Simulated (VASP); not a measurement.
VASP runs on Al2Os (space group I4/mmm) share one base input (PBEsol GGA, plane waves, VASP's PBE PAW potentials (set 64)) and change the settings named in each case.

### KPOINTS
```
Automatic mesh
0
Gamma
8 8 8
0 0 0
```

File POSCAR:
```
Al2Os
1
   -1.5776650000     1.5776650000     4.1512700000
    1.5776650000    -1.5776650000     4.1512700000
    1.5776650000     1.5776650000    -4.1512700000
Al Os
2 1
Direct
  0.3386700000   0.3386700000   0.0000000000
  0.6613300000   0.6613300000   0.0000000000
  0.0000000000   0.0000000000   0.0000000000
```

**INCAR**
```
ALGO=Normal
LASPH=.TRUE.   ! aspherical one-centre terms
NELM=100   ! most electronic steps
GGA=PS   ! PBEsol
SYSTEM=Al2Os
SIGMA=0.02   ! width (eV)
ENCUT=300
LCHARG=.FALSE.
LREAL=.FALSE.   ! projection in real space or not
PREC=Accurate
ISMEAR=-1   ! Fermi-Dirac
LMAXMIX=6   ! l cut-off of mixed one-centre charges
LWAVE=.FALSE.
EDIFF=1E-6
ISIF=2   ! forces and stress, cell fixed
```

POTCAR, in this order: Al Os (PBE.64 set). Program: vasp_std.

| change | E(σ→0) (eV/atom) | pressure (GPa) | largest force (eV/Å) | gap on the mesh (eV) |
|---|---|---|---|---|
| base run | -7.3499 | -0.39 | 0.027 | 0.43 |
| GGA removed, POTCAR Al Os (LDA.64 set) | -7.5715 | -4.82 | 0.045 | 0.37 |
| GGA_COMPAT = .FALSE., LNONCOLLINEAR = .TRUE., LSORBIT = .TRUE., MAGMOM = 0.0 0.0 0.0 0.0 0.0 0.0 0.0 0.0 0.0, program vasp_ncl | -7.4402 | -0.38 | 0.036 | 0.47 |
| KPOINTS 6×6×6 Γ-centred mesh | -7.3484 | -0.42 | 0.038 | 0.46 |
 Energies of different potentials or functionals have different zeros.  Unless said otherwise, spin-orbit coupling is left out, though it shifts the bands of the heavy elements here. At 300 eV the pressure can carry a Pulay error.

Left out are runs that ran out of time, are held back, or changed the cell or the kind of run, fixed moments of cells without a moment, rows past the twelfth, gaps on odd meshes, pressures of charged cells and columns that move by less than the noise.

The structure comes from a computed database's Al2Os entry; how it stands against other phases isn't given here. The cell was not relaxed at this level.
